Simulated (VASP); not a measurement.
Method: PBE GGA, VASP's PBE PAW potentials (set 64) (plane waves; VASP).

Input for VASP

**KPOINTS**
```
Automatic mesh
0
G
  5 5 1
```

**INCAR**
```
SYSTEM  =  Cu16
PREC  =  Normal; ENCUT  =  400; LREAL  =  F
LASPH  =  T
EDIFF  =  1E-6; NELM  =  100; NELMIN  =  4
ALGO  =  Normal; LMAXMIX  =  4
ISMEAR  =  1; SIGMA  =  0.1
GGA  =  PE
LWAVE  =  F; LCHARG  =  F; LORBIT  =  11
LVHAR  =  T
DIPOL  =  0.5 0.5 0.5
LDIPOL  =  T; IDIPOL  =  3
```

**POSCAR**
```
Cu16
1.0
  5.1357214723   0.0000000000   0.0000000000
  0.0000000000   5.1357214723   0.0000000000
  0.0000000000   0.0000000000  19.5306480613
Cu
16
Cartesian
  1.2839303681   1.2839303681   7.0905161114
  3.8517911042   1.2839303681   7.0905161114
  1.2839303681   3.8517911042   7.0905161114
  3.8517911042   3.8517911042   7.0905161114
  0.0000000000   0.0000000000   8.8492782438
  2.5678607362   0.0000000000   8.8492782438
  5.1357214723   2.5678607362   8.8492782438
  2.5678607362   2.5678607362   8.8492782438
  1.2839303681   1.2839303681  10.6813698175
  3.8517911042   1.2839303681  10.6813698175
  1.2839303681   3.8517911042  10.6813698175
  3.8517911042   3.8517911042  10.6813698175
  0.0000000000   0.0000000000  12.4401319499
  2.5678607362   0.0000000000  12.4401319499
  5.1357214723   2.5678607362  12.4401319499
  2.5678607362   2.5678607362  12.4401319499
```

POTCAR, in this order: Cu (PBE.64 set). Program: vasp_std. Read from the step before: WAVECAR.

Output of the run:

File OSZICAR:
```
       N       E                     dE             d eps       ncg     rms          rms(c)
DAV:   1    -0.548644735852E+02   -0.54864E+02   -0.17961E-04  1607   0.482E-01    0.478E-02
DAV:   2    -0.548644920275E+02   -0.18442E-04   -0.55710E-04  1408   0.106E+00    0.696E-02
DAV:   3    -0.548643989327E+02    0.93095E-04   -0.19108E-04  1393   0.594E-01    0.468E-03
DAV:   4    -0.548643999829E+02   -0.10502E-05   -0.24708E-05  1737   0.462E-02    0.489E-03
DAV:   5    -0.548644002588E+02   -0.27585E-06   -0.32021E-06   994   0.281E-02
   1 F= -.54864400E+02 E0= -.54861648E+02  d E =-.825744E-02
```

### OUTCAR
```
------------------------ aborting loop because EDIFF is reached ----------------------------------------
  FORCE on cell =-STRESS in cart. coord.  units (eV):
  Direction    XX          YY          ZZ          XY          YZ          ZX
  --------------------------------------------------------------------------------------
  Total       -4.4824191     -4.4824191     -0.6812513      0.0000000      0.0000000      0.0000000
  in kB      -13.9413062    -13.9413062     -2.1188408      0.0000000      0.0000000      0.0000000
  external PRESSURE =     -10.0004844 kB  Pullay stress =       0.0000000 kB
  volume of cell :      515.13
      direct lattice vectors                 reciprocal lattice vectors
     5.135721472  0.000000000  0.000000000     0.194714609  0.000000000  0.000000000
     0.000000000  5.135721472  0.000000000     0.000000000  0.194714609  0.000000000
     0.000000000  0.000000000 19.530648061     0.000000000  0.000000000  0.051201578
 POSITION                                       TOTAL-FORCE (eV/Angst)
 -----------------------------------------------------------------------------------
      1.28393      1.28393      7.09052         0.000000     -0.000000     -0.009819
      3.85179      1.28393      7.09052        -0.000000     -0.000000     -0.009819
      1.28393      3.85179      7.09052         0.000000      0.000000     -0.009819
      3.85179      3.85179      7.09052        -0.000000      0.000000     -0.009819
      0.00000      0.00000      8.84928        -0.000000     -0.000000     -0.000309
      2.56786      0.00000      8.84928         0.000000     -0.000000     -0.000309
      0.00000      2.56786      8.84928        -0.000000      0.000000     -0.000309
      2.56786      2.56786      8.84928         0.000000      0.000000     -0.000309
      1.28393      1.28393     10.68137        -0.000000     -0.000000      0.000309
      3.85179      1.28393     10.68137         0.000000     -0.000000      0.000309
      1.28393      3.85179     10.68137         0.000000      0.000000      0.000309
      3.85179      3.85179     10.68137         0.000000      0.000000      0.000309
      0.00000      0.00000     12.44013         0.000000     -0.000000      0.009819
      2.56786      0.00000     12.44013         0.000000     -0.000000      0.009819
      0.00000      2.56786     12.44013         0.000000      0.000000      0.009819
      2.56786      2.56786     12.44013        -0.000000      0.000000      0.009819
 -----------------------------------------------------------------------------------
    total drift:                                0.000000      0.000000      0.000000
  FREE ENERGIE OF THE ION-ELECTRON SYSTEM (eV)
  ---------------------------------------------------
  free  energy   TOTEN  =       -54.8644002588 eV

  energy  without entropy=      -54.8561428208  energy(sigma->0) =      -54.86164778

 total charge

# of ion       s       p       d       tot
------------------------------------------
    1        0.444   0.260   9.211   9.914
    2        0.444   0.260   9.211   9.914
    3        0.444   0.260   9.211   9.914
    4        0.444   0.260   9.211   9.914
    5        0.441   0.377   9.175   9.993
    6        0.441   0.377   9.175   9.993
    7        0.441   0.377   9.175   9.993
    8        0.441   0.377   9.175   9.993
    9        0.441   0.377   9.175   9.993
   10        0.441   0.377   9.175   9.993
   11        0.441   0.377   9.175   9.993
   12        0.441   0.377   9.175   9.993
   13        0.444   0.260   9.211   9.914
   14        0.444   0.260   9.211   9.914
   15        0.444   0.260   9.211   9.914
   16        0.444   0.260   9.211   9.914
--------------------------------------------------
tot          7.082   5.090 147.085 159.257
```
(Selected blocks of OUTCAR.)

File OUTCAR:
```
 val. band max:       -0.0415569499   @ k =   0.0000   0.0000   0.0000

 cond. band min:      -0.0028337193   @ k =   0.2000   0.0000   0.0000


 Fermi energy:        -0.0103990032

 k-point     1 :       0.0000    0.0000    0.0000
  band No.  band energies     occupation
      1      -8.6943      2.00000
      2      -7.0691      2.00000
      3      -5.0614      2.00000
      4      -4.8463      2.00000
      5      -4.8463      2.00000
      6      -4.8463      2.00000
      7      -4.8463      2.00000
      8      -4.6657      2.00000
      9      -4.5465      2.00000
     10      -4.5465      2.00000
     11      -4.1986      2.00000
     12      -4.1986      2.00000
     13      -4.1986      2.00000
     14      -4.1986      2.00000
     15      -4.1877      2.00000
     16      -4.1451      2.00000
     17      -4.1451      2.00000
     18      -3.8102      2.00000
     19      -3.8102      2.00000
     20      -3.7342      2.00000
     21      -3.5379      2.00000
     22      -3.5379      2.00000
     23      -3.1573      2.00000
     24      -3.1573      2.00000
     25      -3.1573      2.00000
     26      -3.1573      2.00000
     27      -3.1405      2.00000
     28      -2.9366      2.00000
     29      -2.9106      2.00000
     30      -2.9106      2.00000
     31      -2.9106      2.00000
     32      -2.9106      2.00000
     33      -2.8547      2.00000
     34      -2.8547      2.00000
     35      -2.8547      2.00000
     36      -2.8547      2.00000
     37      -2.8122      2.00000
     38      -2.8122      2.00000
     39      -2.6949      2.00000
     40      -2.6949      2.00000
     41      -2.6949      2.00000
     42      -2.6949      2.00000
     43      -2.5320      2.00000
     44      -2.5320      2.00000
     45      -2.3970      2.00000
     46      -2.3970      2.00000
     47      -2.3970      2.00000
     48      -2.3970      2.00000
     49      -2.3386      2.00000
     50      -2.3377      2.00000
     51      -2.3377      2.00000
...
```

The cell is a thin slab with vacuum, built from Cu (fcc): (100) face.
